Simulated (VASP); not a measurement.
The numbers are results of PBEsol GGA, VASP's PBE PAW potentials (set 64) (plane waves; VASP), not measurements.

Input for VASP

### KPOINTS
```
k-points along high-symmetry lines
15
Line-mode
Reciprocal
  0.000000   0.000000   0.000000 ! GAMMA
  0.000000   0.500000   0.000000 ! X

  0.000000   0.500000   0.000000 ! X
  0.500000   0.500000   0.000000 ! M

  0.500000   0.500000   0.000000 ! M
  0.000000   0.000000   0.000000 ! GAMMA

  0.000000   0.000000   0.000000 ! GAMMA
  0.500000   0.500000   0.500000 ! R

  0.500000   0.500000   0.500000 ! R
  0.000000   0.500000   0.000000 ! X

  0.500000   0.500000   0.500000 ! R
  0.500000   0.500000   0.000000 ! M
```

POSCAR:
```
Ag2O
4.7055780
  0.9999999780   0.0000000000   0.0000000000
  0.0000000000   0.9999999780   0.0000000000
  0.0000000000   0.0000000000   0.9999999780
Ag O
4 2
direct
  0.7500000000   0.2500000000   0.7500000000
  0.2500000000   0.7500000000   0.7500000000
  0.7500000000   0.7500000000   0.2500000000
  0.2500000000   0.2500000000   0.2500000000
  0.0000000000   0.0000000000   0.0000000000
  0.5000000000   0.5000000000   0.5000000000
```

### INCAR
```
# general
SYSTEM   =  Ag2O
PREC     =  Accurate
ENCUT    =  520   # plane-wave cut-off (eV)
LREAL    =  .False.   # projection in real space or not
LASPH    =  .True.   # aspherical one-centre terms
ICHARG   =  11   # fixed density

# electronic loop
EDIFF    =  1E-7   # SCF stop (eV)
NELM     =  100
ALGO     =  Normal
LMAXMIX  =  4

# smearing
ISMEAR   =  0
SIGMA    =  0.05   # width (eV)

# functional
GGA      =  PS   # PBEsol

# output
LWAVE    =  .False.
LCHARG   =  .False.
LORBIT   =  11   # lm-projected
```

POTCAR, in this order: Ag O (PBE.64 set). Program: vasp_std. Read from the step before: CHGCAR.

Output

OSZICAR:
```
       N       E                     dE             d eps       ncg     rms          rms(c)
DAV:   1     0.373900172949E+03    0.37390E+03   -0.29309E+04  5940   0.164E+03
DAV:   2    -0.462803506076E+01   -0.37853E+03   -0.36806E+03  6627   0.363E+02
DAV:   3    -0.231100623982E+02   -0.18482E+02   -0.18197E+02  6841   0.775E+01
DAV:   4    -0.233526675778E+02   -0.24261E+00   -0.24222E+00  6508   0.933E+00
DAV:   5    -0.233551994071E+02   -0.25318E-02   -0.25306E-02  6884   0.916E-01
DAV:   6    -0.233552521965E+02   -0.52789E-04   -0.52787E-04  6604   0.128E-01
DAV:   7    -0.233552539285E+02   -0.17319E-05   -0.17319E-05  7013   0.206E-02
DAV:   8    -0.233552539938E+02   -0.65362E-07   -0.65400E-07  5802   0.375E-03
   1 F= -.23355254E+02 E0= -.23352406E+02  d E =-.569611E-02
```

File OUTCAR:
```
 val. band max:        4.6648837797   @ k =   0.0000   0.0357   0.0000

 cond. band min:       4.6806299689   @ k =   0.0357   0.0357   0.0000



 k-point     1 :       0.0000    0.0000    0.0000
  band No.  band energies     occupation
      1     -14.3142      2.00000
      2     -13.5876      2.00000
      3      -2.4038      2.00000
      4      -2.4038      2.00000
      5      -2.4038      2.00000
      6      -0.1199      2.00000
      7       0.2792      2.00000
      8       0.2792      2.00000
      9       0.4894      2.00000
     10       0.4894      2.00000
     11       0.4894      2.00000
     12       0.7948      2.00000
     13       0.7948      2.00000
     14       0.7948      2.00000
     15       1.4349      2.00000
     16       1.4349      2.00000
     17       1.6027      2.00000
     18       1.6027      2.00000
     19       1.6027      2.00000
     20       1.8132      2.00000
     21       1.8132      2.00000
     22       1.8132      2.00000
     23       1.9997      2.00000
     24       1.9997      2.00000
     25       1.9997      2.00000
     26       4.6490      1.48708
     27       4.6490      1.48708
     28       4.6490      1.48708
     29       4.6491      1.48475
     30       6.5308      0.00000
     31       6.5308      0.00000
     32      11.9125      0.00000
     33      11.9125      0.00000

 k-point     2 :       0.0000    0.0357    0.0000
  band No.  band energies     occupation
      1     -14.3120      2.00000
      2     -13.5901      2.00000
      3      -2.3993      2.00000
      4      -2.3993      2.00000
      5      -2.3975      2.00000
      6      -0.1140      2.00000
      7       0.2677      2.00000
      8       0.2826      2.00000
      9       0.4538      2.00000
     10       0.4538      2.00000
     11       0.4912      2.00000
     12       0.7904      2.00000
     13       0.8121      2.00000
     14       0.8121      2.00000
     15       1.4361      2.00000
     16       1.4397      2.00000
...
```

The density is held fixed in this step, so its total energy and stress have no physical meaning.

The compound is Ag2O in the cuprite structure. It was relaxed first.
